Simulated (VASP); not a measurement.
**A VASP 6.6.1 single-point calculation on LuP**

INCAR

```
EDIFF = 1E-7
ISIF = 2
LASPH = .TRUE.
NBANDS = 14
LCHARG = .FALSE.
IBRION = -1
NELM = 120
PREC = Accurate
ISMEAR = -1
LREAL = .FALSE.
GGA = PE
ISYM = 3
ENCUT = 520
LWAVE = .FALSE.
SIGMA = 0.02
NSW = 0
```

KPOINTS

```
KPOINTS created by Atomic Simulation Environment
0
Gamma
8 8 8
0 0 0
```

POSCAR

```
Lu P
 1.0000000000000000
     0.0000000000000000    3.0687482069316721    3.0687482069316721
     3.0687482069316721    0.0000000000000000    3.0687482069316721
     3.0687482069316721    3.0687482069316721    0.0000000000000000
 Lu  P
   1   1
Cartesian
  0.0000000000000000  0.0000000000000000 -0.0000000000000000
  1.5343741034658360  1.5343741034658360  1.5343741034658360
```

The recommended PBE PAW datasets give the neutral cell 14 valence electrons.

Command

```
mpirun -np 1 vasp_std
```

Q: Predict the outcome of this run.

A: VASP stopped with an error.

OSZICAR

```
N       E                     dE             d eps       ncg     rms          rms(c)
DAV:   1     0.415265240374E+02    0.41527E+02   -0.62323E+03  1218   0.985E+02
DAV:   2    -0.105899803263E+02   -0.52117E+02   -0.48641E+02  1396   0.371E+02
DAV:   3    -0.128735893334E+02   -0.22836E+01   -0.22738E+01  1302   0.508E+01
DAV:   4    -0.128961602769E+02   -0.22571E-01   -0.22561E-01  1140   0.376E+00
DAV:   5    -0.128966672205E+02   -0.50694E-03   -0.50677E-03  1216   0.535E-01
```

Standard output (part)

```
POSCAR found type information on POSCAR LuP
 POSCAR found :  2 types and       2 ions
 LDA part: xc-table for (Slater+PW92), standard interpolation
 POSCAR, INCAR and KPOINTS ok, starting setup
 WAVECAR not read
 entering main loop
|                     _     ____    _    _    _____     _                     |
|                    | |   | |_) | | |  | | | |  __    | |                    |
|                    |_|   |  _ <  | |  | | | | |_ |   |_|                    |
|                     _    | |_) | | |__| | | |__| |    _                     |
|     internal error in CHECK_FULL_KPOINTS: KPOINTS_FULL not properly         |
|     initialised                                                             |
|     If you are not a developer, you should not encounter this problem.      |
|     Please submit a bug report.                                             |
```

The VASP run behind this (2 atoms in its input) lasted 9.1 s of wall time on one MPI rank of Intel Xeon Platinum 8488C. The host was shared with other jobs, which can slow a run.
